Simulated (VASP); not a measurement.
Output of a VASP run:

**OUTCAR**
```
 ion  position               nearest neighbor table
   1  0.162  0.338  0.662-   5 2.37   6 2.40   7 2.40   8 2.40   6 2.66   7 2.66   8 2.66   2 2.90
                             4 2.90   3 2.90   3 2.90   2 2.90   4 2.90
   2  0.662  0.162  0.338-   6 2.37   5 2.40   7 2.40   8 2.40   8 2.66   5 2.66   7 2.66   1 2.90
                             3 2.90   4 2.90   3 2.90   1 2.90   4 2.90
   3  0.838  0.838  0.838-   7 2.37   6 2.40   5 2.40   8 2.40   8 2.66   5 2.66   6 2.66   2 2.90
                             4 2.90   1 2.90   2 2.90   1 2.90   4 2.90
   4  0.338  0.662  0.162-   8 2.37   6 2.40   7 2.40   5 2.40   5 2.66   6 2.66   7 2.66   1 2.90
                             1 2.90   2 2.90   2 2.90   3 2.90   3 2.90
   5  0.869  0.631  0.369-   1 2.37   2 2.40   3 2.40   4 2.40   2 2.66   3 2.66   4 2.66   8 2.86
                             6 2.86   8 2.86   7 2.86   7 2.86   6 2.86
   6  0.369  0.869  0.631-   2 2.37   1 2.40   3 2.40   4 2.40   4 2.66   1 2.66   3 2.66   8 2.86
                             7 2.86   5 2.86   8 2.86   7 2.86   5 2.86
   7  0.131  0.131  0.131-   3 2.37   2 2.40   1 2.40   4 2.40   4 2.66   1 2.66   2 2.66   5 2.86
                             6 2.86   8 2.86   6 2.86   5 2.86   8 2.86
   8  0.631  0.369  0.869-   4 2.37   2 2.40   3 2.40   1 2.40   1 2.66   2 2.66   3 2.66   7 2.86
                             5 2.86   5 2.86   6 2.86   6 2.86   7 2.86
  LATTYP: Found a simple cubic cell.
 ALAT       =     4.6644854221
 Subroutine PRICEL returns:
 Original cell was already a primitive cell.
 Subroutine GETGRP returns: Found 12 space group operations
The static configuration has the point symmetry C_3 .
 The point group associated with its full space group is T   .
The dynamic configuration has the point symmetry C_3 .
 Subroutine INISYM returns: Found 12 space group operations
 Subroutine IBZKPT returns following result:
 Found     24 irreducible k-points:

 Following reciprocal coordinates:
            Coordinates               Weight
  0.000000  0.000000  0.000000      1.000000
  0.166667  0.000000  0.000000      6.000000
  0.333333  0.000000  0.000000      6.000000
  0.500000  0.000000  0.000000      3.000000
  0.166667  0.166667  0.000000     12.000000
  0.333333  0.166667  0.000000     12.000000
 -0.166667  0.333333  0.000000     12.000000
  0.500000  0.166667  0.000000      6.000000
 -0.166667  0.500000  0.000000      6.000000
  0.333333  0.333333  0.000000     12.000000
  0.500000  0.333333  0.000000      6.000000
 -0.333333  0.500000  0.000000      6.000000
  0.500000  0.500000  0.000000      3.000000
  0.166667  0.166667  0.166667      8.000000
  0.333333  0.166667  0.166667     24.000000
  0.500000  0.166667  0.166667     12.000000
  0.333333  0.333333  0.166667     24.000000
  0.500000  0.333333  0.166667     12.000000
 -0.333333  0.500000  0.166667     12.000000
  0.500000  0.500000  0.166667      6.000000
  0.333333  0.333333  0.333333      8.000000
  0.500000  0.333333  0.333333     12.000000
  0.500000  0.500000  0.333333      6.000000
  0.500000  0.500000  0.500000      1.000000
   k-points           NKPTS =     24   k-points in BZ     NKDIM =     24   number of bands    NBANDS=     43
   number of dos      NEDOS =    601   number of ions     NIONS =      8
   total plane-waves  NPLWV =  27000
   dimension x,y,z NGX =    30 NGY =   30 NGZ =   30
   dimension x,y,z NGXF=    60 NGYF=   60 NGZF=   60
   ions per type =               4   4
   PREC   = accura    normal or accurate (medium, high low for compatibility)
   ISTART =      0    job   : 0-new  1-cont  2-samecut
   ICHARG =      2    charge: 1-file 2-atom 10-const
   ISPIN  =      1    spin polarized calculation?
   LNONCOLLINEAR =      F non collinear calculations
   LSORBIT =      F    spin-orbit coupling
   INIWAV =      1    electr: 0-lowe 1-rand  2-diag
   ENCUT  =  400.0 eV  29.40 Ry    5.42 a.u.   7.61  7.61  7.61*2*pi/ulx,y,z
   NELM   =    100;   NELMIN=  2; NELMDL= -5     # of ELM steps
   EDIFF  = 0.1E-06   stopping-criterion for ELM
   LREAL  =      F    real-space projection
   NLSPLINE    = F    spline interpolate recip. space projectors
   LMAXMIX     =    4 max onsite mixed and CHGCAR
   VOSKOWN=      0    Vosko Wilk Nusair interpolation
   EDIFFG = 0.1E-05   stopping-criterion for IOM
   NSW    =      0    number of steps for IOM
   NBLOCK =      1;   KBLOCK =      1    inner block; outer block
   IBRION =     -1    ionic relax: 0-MD 1-quasi-New 2-CG
   NFREE  =      0    steps in history (QN), initial steepest desc. (CG)
...
```

OSZICAR:
```
       N       E                     dE             d eps       ncg     rms          rms(c)
DAV:   1     0.633043285285E+03    0.63304E+03   -0.35592E+04  2216   0.140E+03
DAV:   2    -0.413478731319E+02   -0.67439E+03   -0.65915E+03  2159   0.444E+02
DAV:   3    -0.747170975119E+02   -0.33369E+02   -0.32865E+02  2495   0.892E+01
DAV:   4    -0.753545903558E+02   -0.63749E+00   -0.63567E+00  2456   0.118E+01
DAV:   5    -0.753671774472E+02   -0.12587E-01   -0.12578E-01  2724   0.165E+00    0.350E+01
DAV:   6    -0.727214947626E+02    0.26457E+01   -0.20448E+01  2340   0.259E+01    0.810E+00
DAV:   7    -0.722828108651E+02    0.43868E+00   -0.28235E+00  2346   0.941E+00    0.800E+00
DAV:   8    -0.721574329306E+02    0.12538E+00   -0.43050E-01  2273   0.351E+00    0.728E-01
DAV:   9    -0.721555751081E+02    0.18578E-02   -0.18182E-02  2614   0.657E-01    0.447E-01
DAV:  10    -0.721548027353E+02    0.77237E-03   -0.26968E-03  2343   0.337E-01    0.136E-01
DAV:  11    -0.721547782400E+02    0.24495E-04   -0.26951E-04  2412   0.859E-02    0.575E-02
DAV:  12    -0.721547778662E+02    0.37383E-06   -0.16185E-05  2370   0.240E-02    0.135E-02
DAV:  13    -0.721547770358E+02    0.83042E-06   -0.38427E-06  2476   0.118E-02    0.461E-03
DAV:  14    -0.721547770380E+02   -0.22155E-08   -0.13016E-07  1423   0.210E-03
   1 F= -.72154777E+02 E0= -.72154777E+02  d E =0.000000E+00
```

### OUTCAR
```
------------------------ aborting loop because EDIFF is reached ----------------------------------------
  FORCE on cell =-STRESS in cart. coord.  units (eV):
  Direction    XX          YY          ZZ          XY          YZ          ZX
  --------------------------------------------------------------------------------------
  Total        0.0096667      0.0096667      0.0096667     -0.0000000     -0.0000000     -0.0000000
  in kB        0.1526075      0.1526075      0.1526075     -0.0000000     -0.0000000     -0.0000000
  external PRESSURE =       0.1526075 kB  Pullay stress =       0.0000000 kB
  volume of cell :      101.49
      direct lattice vectors                 reciprocal lattice vectors
     4.664485422  0.000000000  0.000000000     0.214385920  0.000000000  0.000000000
     0.000000000  4.664485422  0.000000000     0.000000000  0.214385920  0.000000000
     0.000000000  0.000000000  4.664485422     0.000000000  0.000000000  0.214385920
 POSITION                                       TOTAL-FORCE (eV/Angst)
 -----------------------------------------------------------------------------------
      0.75507      1.57717      3.08731        -0.008543      0.008543     -0.008543
      3.08731      0.75507      1.57717        -0.008543     -0.008543      0.008543
      3.90942      3.90942      3.90942         0.008543      0.008543      0.008543
      1.57717      3.08731      0.75507         0.008543     -0.008543     -0.008543
      4.05261      2.94411      1.72037        -0.001569      0.001569     -0.001569
      1.72037      4.05261      2.94411        -0.001569     -0.001569      0.001569
      0.61187      0.61187      0.61187         0.001569      0.001569      0.001569
      2.94411      1.72037      4.05261         0.001569     -0.001569     -0.001569
 -----------------------------------------------------------------------------------
    total drift:                                0.000000      0.000001      0.000000
  FREE ENERGIE OF THE ION-ELECTRON SYSTEM (eV)
  ---------------------------------------------------
  free  energy   TOTEN  =       -72.1547770380 eV

  energy  without entropy=      -72.1547770380  energy(sigma->0) =      -72.15477704

 total charge

# of ion       s       p       d       tot
------------------------------------------
    1        0.745   0.890   0.000   1.635
    2        0.745   0.890   0.000   1.635
    3        0.745   0.890   0.000   1.635
    4        0.745   0.890   0.000   1.635
    5        0.348   6.340   6.233  12.921
    6        0.348   6.340   6.233  12.921
    7        0.348   6.340   6.233  12.921
    8        0.348   6.340   6.233  12.921
--------------------------------------------------
tot          4.372  28.920  24.932  58.223

 Electric field gradients after diagonalization (V/A^2)
 (convention: |V_zz| > |V_xx| > |V_yy|)
----------------------------------------------------------------------
 ion       V_xx      V_yy      V_zz     asymmetry (V_yy - V_xx)/ V_zz
----------------------------------------------------------------------
   1      17.986    17.986   -35.972       0.000
   2      17.986    17.986   -35.972       0.000
   3      17.986    17.986   -35.972       0.000
   4      17.986    17.986   -35.972       0.000
   5     -48.731   -48.731    97.462       0.000
   6     -48.731   -48.731    97.462       0.000
   7     -48.731   -48.731    97.462       0.000
   8     -48.731   -48.731    97.462       0.000
```
(Selected blocks of OUTCAR.)

File POSCAR:
```
RuSi
1
    4.6644854221     0.0000000000     0.0000000000
    0.0000000000     4.6644854221     0.0000000000
    0.0000000000     0.0000000000     4.6644854221
Si Ru
4 4
Direct
  0.1618762864   0.3381237136   0.6618762864
  0.6618762864   0.1618762864   0.3381237136
  0.8381237136   0.8381237136   0.8381237136
  0.3381237136   0.6618762864   0.1618762864
  0.8688232976   0.6311767024   0.3688232976
  0.3688232976   0.8688232976   0.6311767024
  0.1311767024   0.1311767024   0.1311767024
  0.6311767024   0.3688232976   0.8688232976
```

Problem. Reconstruct the remaining input files.

Solution. Several could match; the one computed here: the input of the run itself, LDA (Ceperley-Alder, Perdew-Zunger), plane waves, VASP's LDA PAW potentials (set 64).

### INCAR
```
SYSTEM = RuSi
PREC = Accurate; ENCUT = 400; LREAL = .False.
LASPH = .True.
EDIFF = 1E-7; NELM = 100; ALGO = Normal
LMAXMIX = 4
ISMEAR = -5
ISIF = 2
LWAVE = .False.; LCHARG = .True.; LORBIT = 11
NEDOS = 601
LEFG = .True.
```

File KPOINTS:
```
Automatic mesh
0
Gamma
6 6 6
0 0 0
```

POTCAR, in this order: Si Ru_pv (LDA.64 set). Program: vasp_std.

The compound is RuSi in the B20 structure. It was relaxed first.
